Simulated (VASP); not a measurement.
All values below come from LDA (Ceperley-Alder, Perdew-Zunger), VASP's LDA PAW potentials (set 64) (plane waves; VASP).

Input for VASP

KPOINTS:
```
Automatic mesh
0
Gamma
11 11 6
0 0 0
```

**INCAR**
```
ENCUT = 500   # plane-wave cut-off (eV)
EDIFFG = -0.02
SIGMA = 0.1
ISIF = 3
ALGO = Normal   # blocked Davidson
LCHARG = F
LMAXMIX = 4   # l cut-off of mixed one-centre charges
LREAL = F   # projection in real space or not
NSW = 40
PSTRESS = 300
LWAVE = F
LASPH = T   # aspherical one-centre terms
SYSTEM = ZrS2
IBRION = 2
NELM = 100
EDIFF = 1E-6   # SCF stop (eV)
PREC = Accurate
ISMEAR = 1
```

File POSCAR:
```
ZrS2
1
    1.6735875203    -2.8987386754     0.0000000000
    1.6735875203     2.8987386754     0.0000000000
    0.0000000000     0.0000000000     5.1300168629
Zr S
1 2
Direct
  0.0000000000   0.0000000000   0.0000000000
  0.3333330000   0.6666670000   0.2955990608
  0.6666670000   0.3333330000   0.7044009392
```

POTCAR, in this order: Zr_sv S (LDA.64 set). Program: vasp_std.

Output

OSZICAR:
```
...
   1 F= -.13432840E+02 E0= -.13432850E+02  d E =-.134328E+02
       N       E                     dE             d eps       ncg     rms          rms(c)
DAV:   1    -0.240521131673E+02   -0.12993E+01   -0.10084E+02  3032   0.981E+01    0.282E+01
DAV:   2    -0.215460795518E+02    0.25060E+01   -0.53621E+00  2848   0.240E+01    0.812E+00
DAV:   3    -0.210032321245E+02    0.54285E+00   -0.31699E+00  3944   0.135E+01    0.346E+00
DAV:   4    -0.210522830291E+02   -0.49051E-01   -0.19334E-01  3344   0.294E+00    0.171E+00
DAV:   5    -0.210770968689E+02   -0.24814E-01   -0.52514E-02  4504   0.131E+00    0.893E-01
DAV:   6    -0.210884779662E+02   -0.11381E-01   -0.28992E-02  4520   0.102E+00    0.185E-01
DAV:   7    -0.210886544891E+02   -0.17652E-03   -0.67995E-04  3328   0.246E-01    0.462E-02
DAV:   8    -0.210886303681E+02    0.24121E-04   -0.45225E-05  3592   0.625E-02    0.149E-02
DAV:   9    -0.210886287914E+02    0.15767E-05   -0.41947E-06  3096   0.141E-02    0.653E-03
DAV:  10    -0.210886288643E+02   -0.72911E-07   -0.17173E-06  2200   0.119E-02
   2 F= -.13108322E+02 E0= -.13108170E+02  d E =0.324518E+00
       N       E                     dE             d eps       ncg     rms          rms(c)
DAV:   1    -0.235466196378E+02   -0.24580E+01   -0.45264E+01  3176   0.693E+01    0.167E+01
DAV:   2    -0.227317582671E+02    0.81486E+00   -0.40092E+00  3624   0.188E+01    0.628E+00
DAV:   3    -0.223640059657E+02    0.36775E+00   -0.14593E+00  3992   0.945E+00    0.173E+00
DAV:   4    -0.223870082871E+02   -0.23002E-01   -0.79049E-02  3424   0.182E+00    0.885E-01
DAV:   5    -0.224048985701E+02   -0.17890E-01   -0.48739E-02  4496   0.109E+00    0.337E-01
DAV:   6    -0.224059066164E+02   -0.10080E-02   -0.21017E-03  4016   0.315E-01    0.193E-01
DAV:   7    -0.224063160784E+02   -0.40946E-03   -0.81168E-04  4736   0.209E-01    0.533E-02
DAV:   8    -0.224063008305E+02    0.15248E-04   -0.39001E-05  3336   0.556E-02    0.213E-02
DAV:   9    -0.224063011293E+02   -0.29879E-06   -0.12006E-05  4128   0.174E-02    0.802E-03
DAV:  10    -0.224063012140E+02   -0.84708E-07   -0.86319E-07  1768   0.109E-02
   3 F= -.13509264E+02 E0= -.13509289E+02  d E =-.764242E-01
       N       E                     dE             d eps       ncg     rms          rms(c)
DAV:   1    -0.223913148507E+02    0.14986E-01   -0.12207E-02  3072   0.110E+00    0.274E-01
DAV:   2    -0.223910472439E+02    0.26761E-03   -0.87438E-04  2992   0.299E-01    0.874E-02
DAV:   3    -0.223909662518E+02    0.80992E-04   -0.32434E-04  4000   0.144E-01    0.313E-02
DAV:   4    -0.223909719967E+02   -0.57449E-05   -0.22878E-05  3424   0.305E-02    0.153E-02
DAV:   5    -0.223909755056E+02   -0.35089E-05   -0.93669E-06  4312   0.164E-02    0.734E-03
DAV:   6    -0.223909763108E+02   -0.80524E-06   -0.11015E-06  1680   0.788E-03
   4 F= -.13509384E+02 E0= -.13509412E+02  d E =-.765441E-01
       N       E                     dE             d eps       ncg     rms          rms(c)
DAV:   1    -0.223205112483E+02    0.70464E-01   -0.26413E+00  2704   0.125E+01    0.129E+00
DAV:   2    -0.223106440080E+02    0.98672E-02   -0.15841E-01  3680   0.305E+00    0.611E-01
DAV:   3    -0.223045568577E+02    0.60872E-02   -0.16128E-02  3664   0.109E+00    0.409E-01
DAV:   4    -0.223039809451E+02    0.57591E-03   -0.44813E-03  4184   0.409E-01    0.268E-01
DAV:   5    -0.223040625174E+02   -0.81572E-04   -0.39143E-04  4328   0.125E-01    0.171E-01
DAV:   6    -0.223041434009E+02   -0.80883E-04   -0.37376E-04  4416   0.107E-01    0.120E-02
DAV:   7    -0.223041452424E+02   -0.18415E-05   -0.19559E-05  4064   0.356E-02    0.612E-03
DAV:   8    -0.223041453831E+02   -0.14065E-06   -0.18346E-06  2792   0.116E-02
   5 F= -.13539376E+02 E0= -.13539263E+02  d E =-.299920E-01
       N       E                     dE             d eps       ncg     rms          rms(c)
DAV:   1    -0.222318353555E+02    0.72310E-01   -0.15804E+00  2688   0.964E+00    0.101E+00
DAV:   2    -0.222260354885E+02    0.57999E-02   -0.95270E-02  3720   0.235E+00    0.500E-01
DAV:   3    -0.222223756345E+02    0.36599E-02   -0.97479E-03  3688   0.840E-01    0.325E-01
DAV:   4    -0.222219846319E+02    0.39100E-03   -0.29093E-03  4136   0.328E-01    0.206E-01
DAV:   5    -0.222220337317E+02   -0.49100E-04   -0.24823E-04  4368   0.997E-02    0.135E-01
DAV:   6    -0.222220852422E+02   -0.51511E-04   -0.22653E-04  4344   0.830E-02    0.107E-02
DAV:   7    -0.222220861973E+02   -0.95509E-06   -0.12626E-05  4088   0.286E-02    0.520E-03
DAV:   8    -0.222220862637E+02   -0.66362E-07   -0.10337E-06  2088   0.912E-03
   6 F= -.13546677E+02 E0= -.13546497E+02  d E =-.372931E-01
       N       E                     dE             d eps       ncg     rms          rms(c)
DAV:   1    -0.222180140923E+02    0.40721E-02   -0.33605E-03  2688   0.444E-01    0.463E-02
DAV:   2    -0.222180020425E+02    0.12050E-04   -0.20313E-04  3744   0.108E-01    0.244E-02
DAV:   3    -0.222179942895E+02    0.77530E-05   -0.19198E-05  3560   0.375E-02    0.156E-02
DAV:   4    -0.222179933359E+02    0.95357E-06   -0.66306E-06  3672   0.157E-02
   7 F= -.13546689E+02 E0= -.13546513E+02  d E =-.373043E-01
       N       E                     dE             d eps       ncg     rms          rms(c)
DAV:   1    -0.222016830840E+02    0.16311E-01   -0.22125E-01  2728   0.402E+00    0.515E-01
DAV:   2    -0.221988121432E+02    0.28709E-02   -0.16730E-02  3536   0.798E-01    0.233E-01
DAV:   3    -0.221982188311E+02    0.59331E-03   -0.17094E-03  3320   0.348E-01    0.795E-02
DAV:   4    -0.221981045444E+02    0.11429E-03   -0.43351E-04  4248   0.145E-01    0.604E-02
DAV:   5    -0.221981053379E+02   -0.79345E-06   -0.28388E-05  3424   0.426E-02    0.176E-02
DAV:   6    -0.221981050492E+02    0.28866E-06   -0.10504E-05  4408   0.230E-02    0.622E-03
DAV:   7    -0.221981051733E+02   -0.12412E-06   -0.63061E-07  1576   0.634E-03
   8 F= -.13547607E+02 E0= -.13547501E+02  d E =-.918564E-03
       N       E                     dE             d eps       ncg     rms          rms(c)
DAV:   1    -0.221983777817E+02   -0.27273E-03   -0.36913E-05  2784   0.517E-02    0.681E-03
DAV:   2    -0.221983772670E+02    0.51473E-06   -0.28632E-06  2560   0.108E-02
   9 F= -.13547607E+02 E0= -.13547501E+02  d E =-.918842E-03
       N       E                     dE             d eps       ncg     rms          rms(c)
DAV:   1    -0.222301892262E+02   -0.31811E-01   -0.65127E-02  3016   0.253E+00    0.560E-01
DAV:   2    -0.222289489485E+02    0.12403E-02   -0.54837E-03  3168   0.711E-01    0.189E-01
DAV:   3    -0.222286083480E+02    0.34060E-03   -0.13033E-03  4080   0.253E-01    0.466E-02
DAV:   4    -0.222286188299E+02   -0.10482E-04   -0.11753E-04  4336   0.737E-02    0.401E-02
DAV:   5    -0.222286338587E+02   -0.15029E-04   -0.23525E-05  4048   0.293E-02    0.179E-02
DAV:   6    -0.222286399704E+02   -0.61117E-05   -0.18700E-05  4344   0.257E-02    0.345E-03
DAV:   7    -0.222286400543E+02   -0.83851E-07   -0.42570E-07  1552   0.625E-03
  10 F= -.13547357E+02 E0= -.13547273E+02  d E =0.250382E-03
       N       E                     dE             d eps       ncg     rms          rms(c)
DAV:   1    -0.222081733717E+02    0.20467E-01   -0.32491E-02  3032   0.178E+00    0.397E-01
DAV:   2    -0.222075532059E+02    0.62017E-03   -0.26991E-03  3176   0.500E-01    0.133E-01
DAV:   3    -0.222073844678E+02    0.16874E-03   -0.64881E-04  4080   0.179E-01    0.333E-02
DAV:   4    -0.222073899101E+02   -0.54424E-05   -0.55839E-05  4344   0.509E-02    0.283E-02
DAV:   5    -0.222073974421E+02   -0.75320E-05   -0.12132E-05  4016   0.208E-02    0.123E-02
DAV:   6    -0.222074003084E+02   -0.28663E-05   -0.89212E-06  4248   0.178E-02    0.243E-03
DAV:   7    -0.222074003542E+02   -0.45745E-07   -0.20999E-07  1480   0.439E-03
  11 F= -.13547659E+02 E0= -.13547559E+02  d E =-.514337E-04
```

OUTCAR:
```
------------------------ aborting loop because EDIFF is reached ----------------------------------------
  FORCE on cell =-STRESS in cart. coord.  units (eV):
  Direction    XX          YY          ZZ          XY          YZ          ZX
  --------------------------------------------------------------------------------------
  Total        8.6617464      8.6617472      8.6590089      0.0000000      0.0000000      0.0000000
  in kB      300.0694564    300.0694834    299.9746203      0.0000000      0.0000000      0.0000000
  external PRESSURE =       0.0378533 kB  Pullay stress =     300.0000000 kB
  volume of cell :       46.25
      direct lattice vectors                 reciprocal lattice vectors
     1.620675419 -2.807092295 -0.000000000     0.308513348 -0.178120257 -0.000000000
     1.620675419  2.807092295  0.000000000     0.308513348  0.178120257  0.000000000
    -0.000000000 -0.000000000  5.082899495     0.000000000 -0.000000000  0.196738102
 POSITION                                       TOTAL-FORCE (eV/Angst)
 -----------------------------------------------------------------------------------
      0.00000     -0.00000      0.00000        -0.000000      0.000000      0.000000
      1.62068      0.93570      1.55335         0.000000     -0.000000     -0.005556
      1.62068     -0.93570      3.52955        -0.000000      0.000000      0.005556
 -----------------------------------------------------------------------------------
    total drift:                                0.000000      0.000000      0.000000
  FREE ENERGIE OF THE ION-ELECTRON SYSTEM (eV)
  ---------------------------------------------------
  free  energy   TOTEN  =       -22.2074003542 eV

  energy  without entropy=      -22.2071016436  energy(sigma->0) =      -22.20730078
  enthalpy is  TOTEN    =       -13.5476588641 eV   P V=        8.6597414901

 reached required accuracy - stopping structural energy minimisation
```
(Selected blocks of OUTCAR.)

File CONTCAR:
```
ZrS2
   1.00000000000000
     1.6206754192616666   -2.8070922947098622   -0.0000000000000000
     1.6206754192616666    2.8070922947098622    0.0000000000000000
    -0.0000000000000000   -0.0000000000000000    5.0828994945750416
  Zr              S
     1     2
Direct
     0.0000000000000000    0.0000000000000000    0.0000000000000000
     0.3333330000000032    0.6666669999999968    0.3056024872202966
     0.6666669999999968    0.3333330000000032    0.6943975127797034
```

Energy and stress use the plane-wave basis of the starting cell.

The compound is ZrS2 in the 1T layered structure. This run relaxes it under an external pressure of 30 GPa. Symmetry was kept, so distortions that lower it aren't found.
